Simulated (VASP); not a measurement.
Input:

```
CELL_PARAMETERS angstrom
      3.90828     0.00000     0.00000
      0.00000     3.90828     0.00000
      0.00000     0.00000     4.92918
ATOMIC_POSITIONS crystal
  Pb 0.50000 0.00000 0.76430
  Pb 0.00000 0.50000 0.23570
  O  0.50000 0.50000 0.00000
  O  0.00000 0.00000 0.00000
```

All values below come from PBEsol GGA, VASP's PBE PAW potentials (set 64) (plane waves; VASP). Settings: 520 eV cut-off, 6×6×5 Γ-centred mesh, Gaussian smearing of 0.050 eV, potentials Pb_d O.

Without a dispersion term in the relaxation, distances and binding between the weakly bound layers, chains or molecules are unreliable, and so is what depends on them.

Task: The ions and cell shape at fixed volume are relaxed. Which structure does the run end with?

Result: 
```
CELL_PARAMETERS angstrom
      3.97643     0.00000     0.00000
      0.00000     3.97643     0.00000
      0.00000     0.00000     4.76166
ATOMIC_POSITIONS crystal
  Pb 0.50000 0.00000 0.75175
  Pb 0.00000 0.50000 0.24825
  O  0.50000 0.50000 0.00000
  O  0.00000 0.00000 0.00000
```
Space group P4/nmm (129), at a tolerance of 0.03 Å.

Task: How much energy does the relaxation gain?

Result: The energy (σ→0) changes by -15.0 meV/atom, in 8 ionic steps.

| step | E(σ→0) (eV) | max force (eV/Å) | pressure (GPa) | volume (Å³) |
|---|---|---|---|---|
| 1 | -22.7859 | 0.890 | 5.90 | 75.29 |
| 2 | -22.8317 | 0.121 | 3.12 | 75.29 |
| 3 | -22.8332 | 0.045 | 2.55 | 75.29 |
| 4 | -22.8395 | 0.019 | 2.32 | 75.29 |
| 5 | -22.8458 | 0.024 | 1.86 | 75.29 |
| 6 | -22.8460 | 0.031 | 1.76 | 75.29 |
| 7 | -22.8460 | 0.032 | 1.74 | 75.29 |
| 8 | -22.8460 | 0.010 | 1.59 | 75.29 |

The compound is PbO in the litharge structure. This cell is one point of a volume scan, at 0.94 of the reference volume. Symmetry was kept, so distortions that lower it aren't found.
